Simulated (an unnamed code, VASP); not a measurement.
# TiSe2 (1T TiSe2 monolayer): VASP beside the unnamed code

One calculation is typed for both programs; each brings its own data sets. How far apart do they land? The structure shown is the start of the unnamed-code relaxation below; VASP solves that cell, so the two are compared at the walk's first step.

Method: plane waves, with VASP 6.6.1 beside it; PBE, in the unnamed code.

## Step 1: The starting structure

The cell holds 3 atoms: 1 Ti and 2 Se. Its edges and angles: a = 3.842 Å, b = 3.842 Å, c = 16.230 Å, α = 90.0°, β = 90.0°, γ = 120.0°. As first built, before any earlier steps moved the atoms or strained the cell (in the runner's words): own sheet built from covalent radii; start for a relaxation. Vacuum lies along c.

## Step 2: unnamed code: relaxation, PBE

The unnamed code runs on its default PAW (the set named soft_2) files.

The two programs are compared at the cell with which this relaxation starts, whose forces are those of its first step.

input.yaml reads:

```yaml
crystal:
  lattice:
    - [3.8416, 0.0, 0.0]
    - [-1.9208, 3.326923, 0.0]
    - [0.0, 0.0, 16.23]
  atoms:
    - { symbol: Ti, position: [0.0, 0.0, 0.5] }
    - { symbol: Se, position: [0.33333333, 0.66666667, 0.5995455] }
    - { symbol: Se, position: [0.66666667, 0.33333333, 0.4004545] }
kpoints:
  mp_grid: { grid: [5, 5, 1] }
scf:
  occupations: { method: fermi_dirac, width: 0.05 }
  max_iter: 100
hamiltonian:
  xc: pbe
relax:
  adjacent_minimum: "off"
  f_tol: 0.05
  max_steps: 40
  cell: { fix: [c, alpha, beta] }
```

Command:

```console
dft run input.yaml --threads 4 --pin off --max-ram 10240MiB --backend cpu --events-out ev --progress --plain --runs-dir out
```

Numbers of over 12 decimals in the logs are rounded to 6 here.

What it wrote:

```text
Engine: dft, x86_64-unknown-linux-gnu
Pseudopotentials: kind: paw
Pseudopotential: Ti, paw, valence charge 12, recommended cutoff 420 eV (normal), Ti.paw
Pseudopotential: Se, paw, valence charge 16, recommended cutoff 420 eV (normal), Se.paw
Functional definition: PBE
  parameter kappa = 0.804
  parameter beta = 0.066725
  exchange = pbe_x(kappa = kappa, mu = beta*pi^2/3)
  correlation = pbe_c(beta = beta)
Crystal: 3 atoms, lattice volume = 207.431 Å³
Basis set: ecut = 420 eV, 4015 PW (Γ), exchange–correlation on 54×54×240 points (8 copies of the dense FFT grid, shifted against one another)
Bands: 27, of which v1, the nominal top of the filled ones, is band 22 counted from 1 (21 counted from 0)
Symmetry: 12 space group operations
Space group: P-3m1 (ITA 164), of the structure as read, at distance tolerance 5.9e-5 Å
k-points: 5 of 25
Non-local potential: Ti, projectors of the file, l = 0: 3, l = 1: 2, l = 2: 3, l = 3: 1
Non-local potential: Se, projectors of the file, l = 0: 2, l = 1: 2, l = 2: 3, l = 3: 1
PAW form: soft (Blöchl's): semilocal exchange-correlation on the pseudo side does not see the compensation charge
PAW one-centre angular grid: Ti, 590 points (default); XC on 64 Gauss nodes
PAW one-centre angular grid: Se, 590 points (default); XC on 64 Gauss nodes
Initial density: superposition of atomic densities (neutral atoms: chi_scale 0, normalization atom), corrected by the library's trained network
Initial wavefunctions: pseudopotential atomic-orbital guess
Functional: x = pbe(κ = 0.804, μ = 0.219515), c = pbe(β = 0.066725)
SCF iter   1: F=—  HF=-13440.536302 eV  |F-HF|=—  |Δ(HF+E_count)|=         —  Δρ=1.32e-3  dr2=7.28e-3  ethr=1.77e-3  ⟨swp⟩=7.4  Hψ=613  notcnv=0
preconditioner: auto → LDOS  [insulator: Δε(μ)=0.790 eV  Ē_g=6.002 eV  σ=0.050 eV  W_gap=0.72  n_scr=40 (ndim 8)  ℏωp=10.3 eV  f_vac=0.607  D(μ)=2.43/eV (n_scr^D=6)  ε∞_Penn≈4.0  β→1.0]
SCF iter   2: F=—  HF=-13440.538259 eV  |F-HF|=—  |Δ(HF+E_count)|=   1.96e-3  Δρ=1.12e-3  dr2=6.92e-3  ethr=1.66e-5  ⟨swp⟩=2.0  Hψ=229  notcnv=0
SCF iter   3: F=—  HF=-13440.537713 eV  |F-HF|=—  |Δ(HF+E_count)|=   5.46e-4  Δρ=1.32e-4  dr2=6.35e-5  ethr=1.57e-5  ⟨swp⟩=2.0  Hψ=155  notcnv=0
SCF iter   4: F=—  HF=-13440.537761 eV  |F-HF|=—  |Δ(HF+E_count)|=   4.82e-5  Δρ=4.22e-5  dr2=6.99e-6  ethr=1.44e-7  ⟨swp⟩=2.0  Hψ=175  notcnv=0
SCF iter   5: F=—  HF=-13440.537764 eV  |F-HF|=—  |Δ(HF+E_count)|=   2.21e-6  Δρ=1.33e-5  dr2=5.09e-7  ethr=1.59e-8  ⟨swp⟩=3.0  Hψ=274  notcnv=0
SCF iter   6: F=-13440.537764 eV  HF=-13440.537764 eV  |F-HF|=9.11e-8  |Δ(HF+E_count)|=   1.83e-7  Δρ=3.54e-6  dr2=2.63e-8  ethr=2.27e-10  ⟨swp⟩=5.0  Hψ=514  notcnv=0
SCF 1 converged in 6 iterations: F = -13440.537764 eV  dr2 = 2.63e-8
  greatest PAW one-centre occupation: 1.000 electrons in one spin orbital (limit 2), on the Se atom at site 2 (counted from 0), in its partial waves of l = 2
relax step   1: F+E_penalty+E_count = -13440.53776389 eV  Δ(F+E_penalty+E_count) = +0.000e0 eV  max|allowed force component| = 1.395e0 eV/Å  Δτ_max = 0.0000 Å  P = -4.133 GPa  Ω = 207.431 Å³  fix = [c, alpha, beta]  reactions: c -3.482 GPa  (6 SCF iters, dr2 threshold 1.00e-7 eV, accepted)
[...]
relax step   3: F+E_penalty+E_count = -13441.14726133 eV  Δ(F+E_penalty+E_count) = -1.728e-1 eV  max|allowed force component| = 1.356e-1 eV/Å  Δτ_max = 0.1035 Å  P = -0.329 GPa  Ω = 180.842 Å³  energy of the carried Pulay correction = +5.474e-4 eV  fix = [c, alpha, beta]  reactions: c +0.364 GPa  (7 SCF iters, dr2 threshold 3.00e-7 eV, accepted)
[...]
relax step   4: F+E_penalty+E_count = -13441.14945520 eV  Δ(F+E_penalty+E_count) = -2.194e-3 eV  max|allowed force component| = 1.630e-1 eV/Å  Δτ_max = 0.0692 Å  P = +0.287 GPa  Ω = 169.773 Å³  energy of the carried Pulay correction = +7.982e-4 eV  fix = [c, alpha, beta]  reactions: c -0.492 GPa  (6 SCF iters, dr2 threshold 3.00e-7 eV, accepted)
[...]
relax step   5: F+E_penalty+E_count = -13441.16519357 eV  Δ(F+E_penalty+E_count) = -1.574e-2 eV  max|allowed force component| = 1.199e-2 eV/Å  Δτ_max = 0.0363 Å  P = -0.019 GPa  Ω = 175.283 Å³  energy of the carried Pulay correction = +6.716e-4 eV  fix = [c, alpha, beta]  reactions: c +0.032 GPa  (6 SCF iters, dr2 threshold 3.00e-7 eV, accepted)
[...]
relax step   6: F+E_penalty+E_count = -13441.16417805 eV  Δ(F+E_penalty+E_count) = +1.016e-3 eV  max|allowed force component| = 1.235e-2 eV/Å  Δτ_max = 0.0000 Å  P = -0.016 GPa  Ω = 175.283 Å³  fix = [c, alpha, beta]  reactions: c +0.035 GPa  stress off target by 4.19e-2 GPa on what of the cell is left free  SCF on the basis re-selected at this cell (its energy is not comparable with the rows above)  (7 SCF iters)
basis re-selected at this cell: Δ(F+E_penalty+E_count) = +1.016e-3 eV, ΔP = +0.003 GPa vs the last step (what re-selecting the basis moved, of the pressure what is left beyond the Pulay correction that the steps carried, after the strain that the cell walked since its last selection, with what the two solves' SCF thresholds leave and, on support functions, any second-order correction that the steps lacked; it is no measure of the basis error at this ecutwfc). The dense FFT grid was sized anew with the basis: this SCF ran on 24×24×120 points, the steps before it on 27×27×120, so part of this shift can come from that change (see relax.cell in the input reference). [rest of the remark cut]
SCF converged after 7 iterations
Free energy (F): -13441.164178 eV
Harris-Foulkes:  -13441.164178 eV  (|F-HF|=2.36e-11)
Internal energy: -13441.148847 eV  (E = F + TS)
E sigma→0 (E₀):  -13441.156513 eV
Entropy (-TS):   -0.015331 eV (-5.110 meV/atom)
Fermi energy:    0.205155 eV
--- Per-component energies (eV) ---
  E_band       = -1334.528019
  E_kinetic    = 508.342855
  E_local      = -26970.575131  (includes V_loc(G=0)·N_el)
  E_nonlocal   = -1185.143966
  E_hartree    = 13181.274160
  E_xc         = -306.404659
  E_vxc        = -318.919874  (∫ρ·V_xc dr)
  E_paw        = -4868.887399  (= ΣΔE_a)
  E_vpaw       = 269.220906  (= ΣTr[D̂ρ^β])
  E_aug_tail   = -0.001092  (compensation charges beyond the density's cutoff)
  E_ewald      = 6200.246384
  E_smearing   = -0.015331  (= −TS)
  E_closure    = 0.000000  (closes the sum)
  Σ components = -13441.164178   (vs F -13441.164178, Δ=0.00e0)
--- Forces (eV/Å), atoms counted from 1 ---
  atom   1  Ti     0.00000000     0.00000000     0.00000000
  atom   2  Se     0.00000000    -0.00000000     0.01235128
  atom   3  Se     0.00000000     0.00000000    -0.01235128
  max |Σ_I F_I| component: 4.63e-18 eV/Å
--- Stress (GPa, compression-positive) ---
       -0.041913       0.000000      -0.000000
        0.000000      -0.041913       0.000000
       -0.000000       0.000000       0.035200
  P = ⅓ Tr σ = -0.0162 GPa (-0.162 kbar)
--- Relaxed structure (5 steps of the walk, 5 accepted, 1 SCFs on fresh bases) ---
  F+E_penalty+E_count = -13441.16417805 eV   max|allowed force component| = 1.235e-2 eV/Å   (the final SCF, on the basis selected at the relaxed cell)
  cell:  # Å, volume = 175.2830 Å³
    - [3.531387, 0.0, 0]
    - [-1.765694, 3.058271, 0]
    - [0, 0, 16.23]
  atoms:
    - { symbol: Ti, position: [0, 0, 0.5] }
    - { symbol: Se, position: [0.333333, 0.666667, 0.595870] }
    - { symbol: Se, position: [0.666667, 0.333333, 0.404130] }
```

The job ended after 2.9 s (4 threads of AMD EPYC 9R14 (Zen 4), shared host; peak memory 0.56 GiB).

## Step 3: VASP: single point, PBE, start cell

The same cell, functional, mesh and smearing now go to VASP, with its own data sets.

Lines of VASP's logs that name or quote its potential files are left out.

INCAR reads:

```
SYSTEM = TiSe2
PREC = Accurate
ENCUT = 400
EDIFF = 1E-06
NELM = 120
ISMEAR = -1
SIGMA = 0.05
LREAL = .FALSE.
ALGO = Normal
GGA = PE
NBANDS = 18
LASPH = .TRUE.
LORBIT = 11
LWAVE = .FALSE.
LCHARG = .FALSE.
ISIF = 2
GGA_COMPAT = .FALSE.
```

POSCAR reads:

```
TiSe2
1.0
    3.8416000000      0.0000000000      0.0000000000
   -1.9208000000      3.3269230000      0.0000000000
    0.0000000000      0.0000000000     16.2300000000
Ti Se
1 2
Direct
    0.0000000000      0.0000000000      0.5000000000
    0.3333333333      0.6666666667      0.5995454713
    0.6666666667      0.3333333333      0.4004545287
```

KPOINTS reads:

```
Automatic mesh
0
Gamma
5 5 1
0 0 0
```

The projector-augmented-wave data sets are Ti_sv and Se (PBE family, release 64).

Command:

```console
mpirun -np 1 vasp_std
```

What it wrote:

```text
[banner, memory and clock lines left out]
running    1 mpi-ranks, on    1 nodes
 distrk:  each k-point on    1 cores,    1 groups
 distr:  one band on    1 cores,    1 groups

 POSCAR found type information on POSCAR TiSe
 POSCAR found :  2 types and       3 ions
 LDA part: xc-table for (Slater+PW92), standard interpolation
 POSCAR, INCAR and KPOINTS ok, starting setup
 FFT: planning ... GRIDC
 FFT: planning ... GRID_SOFT
 FFT: planning ... GRID
 WAVECAR not read
 entering main loop
       N       E                     dE             d eps       ncg     rms          rms(c)
DAV:   1     0.140167829108E+03    0.14017E+03   -0.10111E+04   220   0.891E+02
DAV:   2    -0.102327546086E+01   -0.14119E+03   -0.13779E+03   228   0.230E+02
DAV:   3    -0.209589854778E+02   -0.19936E+02   -0.19870E+02   282   0.768E+01
DAV:   4    -0.219646339336E+02   -0.10056E+01   -0.10043E+01   272   0.166E+01
DAV:   5    -0.220432402981E+02   -0.78606E-01   -0.78594E-01   270   0.326E+00    0.118E+01
DAV:   6    -0.212360898175E+02    0.80715E+00   -0.60118E+01   226   0.440E+01    0.217E+01
DAV:   7    -0.187641871203E+02    0.24719E+01   -0.79192E+01   242   0.474E+01    0.706E+00
DAV:   8    -0.177702575001E+02    0.99393E+00   -0.25370E+00   188   0.113E+01    0.353E+00
DAV:   9    -0.176015668258E+02    0.16869E+00   -0.19623E+00   254   0.811E+00    0.220E+00
DAV:  10    -0.176623994104E+02   -0.60833E-01   -0.13883E+00   240   0.759E+00    0.244E+00
DAV:  11    -0.175520689053E+02    0.11033E+00   -0.48580E-01   202   0.452E+00    0.295E-01
DAV:  12    -0.175527635315E+02   -0.69463E-03   -0.83625E-03   224   0.659E-01    0.299E-01
DAV:  13    -0.175514779716E+02    0.12856E-02   -0.60547E-03   216   0.479E-01    0.447E-02
DAV:  14    -0.175514773550E+02    0.61661E-06   -0.16853E-04   224   0.924E-02    0.472E-02
DAV:  15    -0.175515430148E+02   -0.65660E-04   -0.91029E-05   240   0.627E-02    0.754E-02
DAV:  16    -0.175515038609E+02    0.39154E-04   -0.75567E-04   198   0.169E-01    0.374E-02
DAV:  17    -0.175515284049E+02   -0.24544E-04   -0.58515E-05   200   0.552E-02    0.102E-02
DAV:  18    -0.175515783373E+02   -0.49932E-04   -0.44337E-05   254   0.350E-02    0.197E-02
DAV:  19    -0.175516236192E+02   -0.45282E-04   -0.14466E-05   222   0.221E-02    0.374E-03
DAV:  20    -0.175516612777E+02   -0.37659E-04   -0.72015E-06   230   0.152E-02    0.824E-03
DAV:  21    -0.175516786000E+02   -0.17322E-04   -0.24036E-06   150   0.920E-03    0.210E-03
DAV:  22    -0.175516841351E+02   -0.55351E-05   -0.56024E-07   150   0.408E-03    0.785E-04
DAV:  23    -0.175516851910E+02   -0.10559E-05   -0.75951E-08   120   0.170E-03    0.171E-04
DAV:  24    -0.175516853993E+02   -0.20830E-06   -0.18494E-08   120   0.657E-04
   1 F= -.17551685E+02 E0= -.17542382E+02  d E =-.186073E-01
```

From OUTCAR (step 3):

```text
ion  position               nearest neighbor table
   1  0.000  0.000  0.500-   2 2.74   3 2.74   3 2.74   2 2.74   3 2.74   2 2.74
   2  0.333  0.667  0.600-   1 2.74   1 2.74   1 2.74
   3  0.667  0.333  0.400-   1 2.74   1 2.74   1 2.74

  LATTYP: Found a hexagonal cell.
 ALAT       =     3.8416000000
 C/A-ratio  =     4.2248021658

 Subroutine GETGRP returns: Found 12 space group operations
 (whereof 12 operations were pure point group operations)

The static configuration has the point symmetry D_3d.

 Found      5 irreducible k-points:

   k-points           NKPTS =      5   k-points in BZ     NKDIM =      5   number of bands    NBANDS=     18

   dimension x,y,z NGX =    28 NGY =   28 NGZ =  108
   dimension x,y,z NGXF=    56 NGYF=   56 NGZF=  216

   ENCUT  =  400.0 eV  29.40 Ry    5.42 a.u.   6.26  6.26 26.47*2*pi/ulx,y,z

   NELECT =      24.0000    total number of electrons

 k-points in reciprocal lattice and weights: Automatic mesh
   0.00000000  0.00000000  0.00000000       0.040
   0.20000000 -0.00000000  0.00000000       0.240
   0.40000000  0.00000000  0.00000000       0.240
   0.20000000  0.20000000  0.00000000       0.240
   0.40000000  0.20000000  0.00000000       0.240

 average (electrostatic) potential at core
       1 -84.6635       2 -60.1014       3 -60.1014

 E-fermi :  -2.3161

 k-point     1 :       0.0000    0.0000    0.0000
  band No.  band energies     occupation
    ...
      8      -4.2847      2.00000
      9      -4.2847      2.00000
     10      -3.3315      2.00000
     11      -2.2789      0.64404
     12      -2.2789      0.64403
     13      -2.0482      0.00938
     14      -2.0482      0.00938
     15      -1.7058      0.00001
     16       0.2032      0.00000
     17       0.2032      0.00000
    ...

 k-point     2 :       0.2000   -0.0000    0.0000
  band No.  band energies     occupation
    ...
      8      -4.9722      2.00000
      9      -4.2323      2.00000
     10      -4.0882      2.00000
     11      -3.0765      2.00000
     12      -3.0625      2.00000
     13      -2.0453      0.00886
     14      -1.4651      0.00000
     15      -1.2992      0.00000
     16      -0.4794      0.00000
     17       0.0415      0.00000
    ...

 k-point     3 :       0.4000    0.0000    0.0000
  band No.  band energies     occupation
    ...
      8      -5.4951      2.00000
      9      -4.5795      2.00000
     10      -4.2818      2.00000
     11      -3.7472      2.00000
     12      -3.4270      2.00000
     13      -2.2528      0.43990
     14      -1.4716      0.00000
     15      -1.2449      0.00000
     16       0.0484      0.00000
     17       0.0947      0.00000
    ...

  Total       -5.8109776     -5.8109769     -4.5406284      0.0000000      0.0000000     -0.0000000
  in kB      -44.8834644    -44.8834593    -35.0714022      0.0000000      0.0000000     -0.0000000
  external PRESSURE =     -41.6127753 kB  Pullay stress =       0.0000000 kB

  energy-cutoff  :      400.00
  volume of cell :      207.43
      direct lattice vectors                 reciprocal lattice vectors
     3.841600000  0.000000000  0.000000000     0.260308205  0.150289021  0.000000000
    -1.920800000  3.326923000  0.000000000     0.000000000  0.300578042  0.000000000
     0.000000000  0.000000000 16.230000000     0.000000000  0.000000000  0.061614295

 POSITION                                       TOTAL-FORCE (eV/Angst)
 -----------------------------------------------------------------------------------
      0.00000      0.00000      8.11500        -0.000000      0.000000     -0.000000
     -0.00000      2.21795      9.73062        -0.000000     -0.000000     -1.383191
      1.92080      1.10897      6.49938         0.000000      0.000000      1.383191
 -----------------------------------------------------------------------------------
    total drift:                                0.000000     -0.000000      0.000000

  FREE ENERGIE OF THE ION-ELECTRON SYSTEM (eV)
  ---------------------------------------------------
  free  energy   TOTEN  =       -17.5516853993 eV

  energy  without entropy=      -17.5330781083  energy(sigma->0) =      -17.54238175

 total charge
# of ion       s       p       d       tot
------------------------------------------
    1        2.152   6.094   1.671   9.917
    2        1.471   2.278   0.018   3.767
    3        1.471   2.278   0.018   3.767
--------------------------------------------------
tot          5.094  10.650   1.707  17.451

[... 2 further parts left out ...]
```

This run has no spin polarisation, so a moment on Ti, if there is one, isn't seen.

## Step 4: Comparison

Known differences besides the potentials themselves: the data sets hold 44 valence electrons in the unnamed code (on its default PAW (the set named soft_2) files) and 24 in VASP; the cutoff is 420 eV in the unnamed code and 400 eV in VASP. Total energies have different zeros and are not compared.

Forces (eV/Å; atoms numbered as in POSCAR):

```tsv
atom	unnamed code x, y, z	VASP x, y, z
Ti1	0.000, 0.000, 0.000	0.000, 0.000, 0.000
Se2	0.000, 0.000, -1.395	0.000, 0.000, -1.383
Se3	0.000, 0.000, 1.395	0.000, 0.000, 1.383
```

The forces differ by 5.8 meV/Å r.m.s., which is 0.9 % of the r.m.s. force of 0.652 eV/Å (both taken over all components). Where the cell holds vacuum, a pressure given here is an average over it and none of the material.

## Step 5: Summary of results

| Property | Result |
| --- | --- |
| r.m.s. force difference (single point, PBE, start cell) | 0.88 % of the r.m.s. force |

The r.m.s. force difference is 0.88 % of the r.m.s. force (single point, PBE, start cell), within the 3 % picked in this series as the mark of a large difference. The data sets hold unlike numbers of valence electrons (44 in the unnamed code and 24 in VASP), so part of the differences may come from the potentials. How closely two codes agree says nothing of how well the functional describes the real material.

[Lines on the potential files, build, host, timing and source positions are cut from VASP's logs without a mark.]

[Logs are printed without paths, hosts, clocks, repeated set-up lines and the standing remarks that a program may print on its own settings, such as how far it seeks lower states.]

[Hosts, paths, dates, database ids (printed as entryN), source tags and the programs' standing remarks are cut or masked in the printed files.]

[VASP runs that did not converge can be left out without a line of their own.]
